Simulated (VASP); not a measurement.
# TaSO in VASP: a series of runs

The runs below take TaSO through single point, with PBE+D3(BJ).

Program: VASP 6.6.1. These are calculated values, not measurements. Logs are shortened: lines on timing, memory, paths and dates and some standing lists are left out, and cuts for length are marked.

**1. The structure**

The cell holds a slab with vacuum, 6 atoms: a = 3.180 Å, b = 3.180 Å, c = 43.221 Å, α = 90.00°, β = 90.00°, γ = 120.00°.

The cell was built by a generator and needn't be a form met in nature.

**2. Single point, PBE+D3(BJ)**

The input, INCAR:

```
ALGO = Fast
DIPOL = 0.5 0.5 0.502
EDIFF = 1E-6
ENCUT = 520
GGA = PE
IDIPOL = 3
ISIF = 2
ISMEAR = 0
IVDW = 12
LASPH = T
LCHARG = F
LDIPOL = T
LREAL = F
LWAVE = F
NBANDS = 32
NELM = 100
PREC = Accurate
SIGMA = 0.1
```

The input, KPOINTS:

```
k-points
0
Gamma
  15 15 1
```

The input, POSCAR:

```
TaSO
1.0
    3.1804411008      0.0000000000      0.0000000000
   -1.5902205504      2.7543427885      0.0000000000
    0.0000000000      0.0000000000     43.2211724744
Ta O S
2 2 2
Direct
    0.0000000000      0.0000000000      0.4444532992
    0.0000000000      0.0000000000      0.5688143028
    0.3333333333      0.6666666667      0.4685136218
    0.3333333333      0.6666666667      0.5928838750
    0.6666666667      0.3333333333      0.4071009074
    0.6666666667      0.3333333333      0.5315638130
```

Potentials or basis: VASP PAW PBE potentials, release 64 (Ta_pv, O, S).

Launch:

```
> cat potpaw_PBE.64/Ta_pv/POTCAR potpaw_PBE.64/O/POTCAR potpaw_PBE.64/S/POTCAR > POTCAR
> mpirun -np 1 vasp_std > vasp.out
```

OUTCAR:

```text
EDIFF = 1E-6
   ENCUT = 520
   GGA = PE
   ISIF = 2
   ISMEAR = 0
   IVDW = 12
   LASPH = T
   LREAL = F
   NELM = 100
   PREC = Accurate
 IVDW          = 12

 ion  position               nearest neighbor table
   1  0.000  0.000  0.444-   3 2.11   3 2.11   3 2.11   5 2.45   5 2.45   5 2.45
   2  0.000  0.000  0.569-   4 2.11   4 2.11   4 2.11   6 2.44   6 2.44   6 2.44
   3  0.333  0.667  0.469-   1 2.11   1 2.11   1 2.11
   4  0.333  0.667  0.593-   2 2.11   2 2.11   2 2.11
   5  0.667  0.333  0.407-   1 2.45   1 2.45   1 2.45
   6  0.667  0.333  0.532-   2 2.44   2 2.44   2 2.44

  LATTYP: Found a hexagonal cell.
 ALAT       =     3.1804411008
 C/A-ratio  =    13.5896786341

  Lattice vectors:

 A1 = (   3.1804411008,   0.0000000000,   0.0000000000)
 A2 = (  -1.5902205504,   2.7543427885,   0.0000000000)
 A3 = (   0.0000000000,   0.0000000000,  43.2211724744)

Analysis of symmetry for initial positions (statically):
=====================================================================
 Subroutine PRICEL returns:
 Original cell was already a primitive cell.

 Routine SETGRP: Setting up the symmetry group for a
 hexagonal supercell.

 Subroutine GETGRP returns: Found  6 space group operations
 (whereof  6 operations were pure point group operations)
 out of a pool of 24 trial point group operations.

The static configuration has the point symmetry C_3v.

Analysis of symmetry for dynamics (positions and initial velocities):
=====================================================================
 Subroutine PRICEL returns:
 Original cell was already a primitive cell.

 Routine SETGRP: Setting up the symmetry group for a
 hexagonal supercell.

 Subroutine GETGRP returns: Found  6 space group operations
 (whereof  6 operations were pure point group operations)
 out of a pool of 24 trial point group operations.

The dynamic configuration has the point symmetry C_3v.

 Subroutine INISYM returns: Found  6 space group operations
 (whereof  6 operations are pure point group operations),
 and found     1 'primitive' translations

----------------------------------------------------------------------------------------

                                     Primitive cell

  volume of cell :     378.6186

  direct lattice vectors                    reciprocal lattice vectors
     3.180441101  0.000000000  0.000000000     0.314421795  0.181531508  0.000000000
    -1.590220550  2.754342788  0.000000000     0.000000000  0.363063016  0.000000000
     0.000000000  0.000000000 43.221172474     0.000000000  0.000000000  0.023136809
[... 106 lines left out ...]
   EFERMI =   0.00;   METHOD = LEGACY
   ISMEAR =     0;   SIGMA  =   0.10  broadening in eV -4-tet -1-fermi 0-gaus
   EFERMI_NEDOS =   21; number of points for ismear=-14 and -15
   IALGO  =     68    algorithm
   IMIX   =      4    mixing-type and parameters
     AMIX     =   0.40;   BMIX     =  1.00
     AMIX_MAG =   1.60;   BMIX_MAG =  1.00
  volume/ion in A,a.u.               =      63.10       425.84
  Fermi-wavevector in a.u.,A,eV,Ry     =   0.810824  1.532236  8.944963  0.657436
  Thomas-Fermi vector in A             =   1.920071
   LORBIT       =      0    0 simple, 1 ext, 2 COOP (PROOUT), +10 PAW based schemes
   GGA     = PE    functional components
   LHFCALC =     F    Hartree Fock is set to
   AEXX    =    0.0000 exact exchange contribution
   IVDW    =    12    specifies the selected vdW correction
   LEPSILON=     F    determine dielectric tensor
   LRPA    =     F    only Hartree local field effects (RPA)
 non-spin polarized calculation
 RMM-DIIS sequential band-by-band and
 Gauss-broadening in eV      SIGMA  =   0.10
  energy-cutoff  :      520.00
  volume of cell :      378.62
 maximum number of plane-waves:     10251
 NGX is ok and might be reduce to    24
   NGX = 11   NGY = 11   NGZ =161

 dipolmoment           0.000000      0.000000     -0.023339 electrons x Angstroem

 number of electron      45.9999999 magnetization

 dipolmoment           0.000000      0.000000      0.013722 electrons x Angstroem

 Free energy of the ion-electron system (eV)
  ---------------------------------------------------
  ext. energy  EPLUGINS =         0.00000000
  ---------------------------------------------------
  free energy    TOTEN  =       -51.37512816 eV

  energy without entropy =      -51.35653502  energy(sigma->0) =      -51.36583159

 E-fermi :  -2.2993     XC(G=0):  -2.9238

 val. band max:       -2.3255290717   @ k =   0.3333   0.1333   0.0000
 cond. band min:      -2.2899817817   @ k =   0.2667   0.1333   0.0000
 fundamental gap:      0.0355472901
 Fermi energy:        -2.2993021528

 k-point     1 :       0.0000    0.0000    0.0000
  band No.  band energies     occupation
      1     -38.2050      2.00000
      2     -38.1825      2.00000
      3     -38.0362      2.00000
      4     -38.0362      2.00000
      5     -38.0124      2.00000
      6     -38.0124      2.00000
[... 829 lines left out ...]
     31       3.4480      0.00000
     32       3.5855      0.00000

 [... further k-points ...]

------------------------ aborting loop because EDIFF is reached ----------------------------------------

 vacuum level on the upper side and lower side of the slab       (xc-potential included)        -0.017        -0.294

 Edisp (eV)   -1.57983

 E8    (eV) :    -0.7006

  FORCE on cell =-STRESS in cart. coord.  units (eV):
  Direction    XX          YY          ZZ          XY          YZ          ZX
  --------------------------------------------------------------------------------------
  -------------------------------------------------------------------------------------
  Total       0.06695     0.06695     0.04268    -0.00000     0.00000    -0.00000
  in kB       0.28333     0.28333     0.18061    -0.00000     0.00000    -0.00000
  external pressure =        0.25 kB  Pullay stress =        0.00 kB

 VOLUME and BASIS-vectors are now :
 -----------------------------------------------------------------------------
  energy-cutoff  :      520.00
  volume of cell :      378.62
      direct lattice vectors                 reciprocal lattice vectors
     3.180441101  0.000000000  0.000000000     0.314421795  0.181531508  0.000000000
    -1.590220550  2.754342788  0.000000000     0.000000000  0.363063016  0.000000000
     0.000000000  0.000000000 43.221172474     0.000000000  0.000000000  0.023136809

 POSITION                                       TOTAL-FORCE (eV/Angst)
 -----------------------------------------------------------------------------------
      0.00000      0.00000     19.20979         0.000000      0.000000     -0.053121
      0.00000      0.00000     24.58482        -0.000000      0.000000     -0.042796
     -0.00000      1.83623     20.24971         0.000000     -0.000000      0.056319
     -0.00000      1.83623     25.62514         0.000000     -0.000000      0.042935
      1.59022      0.91811     17.59538         0.000000      0.000000     -0.005513
      1.59022      0.91811     22.97481        -0.000000      0.000000      0.002175
 -----------------------------------------------------------------------------------
    total drift:                                0.000000     -0.000000      0.000062

  FREE ENERGIE OF THE ION-ELECTRON SYSTEM (eV)
  ---------------------------------------------------
  free  energy   TOTEN  =       -52.9549601365 eV

  energy  without entropy=      -52.9363669955  energy(sigma->0) =      -52.94566357

 vacuum level on the upper side and lower side of the slab         2.598         2.319
```

stdout:

```text
POSCAR found type information on POSCAR TaO S
 POSCAR found :  3 types and       6 ions
 scaLAPACK will be used
 LDA part: xc-table for (Slater+PW92), standard interpolation
 POSCAR, INCAR and KPOINTS ok, starting setup
 FFT: planning ... GRIDC
 FFT: planning ... GRID_SOFT
 FFT: planning ... GRID
 WAVECAR not read
 entering main loop
```

Run time: 6.6 min. Hardware: 1 thread of Intel Xeon 6975P-C (Granite Rapids), shared host; peak memory 0.6 GiB.

Results:

```
Free energy                : -52.9550 eV
Largest force              : 0.056 eV/Å
Band gap on the k mesh     : none (metal or under the smearing width)
Dispersion energy per atom : -0.263 eV
```

Forces in eV/Å, atoms in the order of the input:
```
Ta   0.000  0.000 -0.053
Ta   0.000  0.000 -0.043
O    0.000  0.000  0.056
O    0.000  0.000  0.043
S    0.000  0.000 -0.006
S    0.000  0.000  0.002
```

Spin-orbit coupling is left out, which matters for the levels of Ta.

**3. Single point, PBE+D3(BJ)**

The input, INCAR:

```
PREC = Accurate
ENCUT = 520
EDIFF = 1E-6
ISMEAR = 0
SIGMA = 0.1
LREAL = False
LASPH = True
NELM = 100
ALGO = Fast
ISIF = 2
LWAVE = False
LCHARG = False
LDIPOL = True
IDIPOL = 3
DIPOL = 0.5 0.5 0.502
GGA = PE
IVDW = 12
NBANDS = 32
```

The input, KPOINTS:

```
regular mesh
0
Gamma
  15 15 1
```

The input, POSCAR:

```
TaSO
1.0
    3.1804411008      0.0000000000      0.0000000000
   -1.5902205504      2.7543427885      0.0000000000
    0.0000000000      0.0000000000     43.2211724744
Ta O S
2 2 2
Direct
    0.0000000000      0.0000000000      0.4449721816
    0.6666666667      0.3333333333      0.5683565617
    0.3333333333      0.6666666667      0.4688653814
    0.3333333333      0.6666666667      0.5924183818
    0.6666666667      0.3333333333      0.4075915871
    0.0000000000      0.0000000000      0.5311257258
```

Potentials or basis: VASP PAW PBE potentials, release 64 (Ta_pv, O, S).

Launch:

```
> cat potpaw_PBE.64/Ta_pv/POTCAR potpaw_PBE.64/O/POTCAR potpaw_PBE.64/S/POTCAR > POTCAR
> mpirun -np 1 vasp_std > vasp.out
```

Wall time 12 min (1 thread of Intel Xeon Platinum 8488C (Sapphire Rapids), shared host); peak memory 0.62 GiB.

Results (log left out):

```
Free energy                : -52.9622 eV
Largest force              : 0.060 eV/Å
Band gap on the k mesh     : none (metal or under the smearing width)
Dispersion energy per atom : -0.265 eV
```

Forces on the atoms (eV/Å):
```
Ta   0.000  0.000 -0.059
Ta   0.000  0.000 -0.043
O    0.000  0.000  0.060
O    0.000  0.000  0.041
S    0.000  0.000 -0.003
S    0.000  0.000  0.003
```

Levels at points of the mesh, in eV from the Fermi level:
| k point | band 19 | band 20 | band 21 | band 22 | band 23 | band 24 | band 25 | band 26 |
| --- | --- | --- | --- | --- | --- | --- | --- | --- |
| (0.00, 0.00, 0.00) | -1.33 | -1.33 | -1.27 | -1.27 | 0.22 | 0.22 | 0.24 | 0.24 |

The run has no spin-orbit coupling, so splittings on Ta are missing.
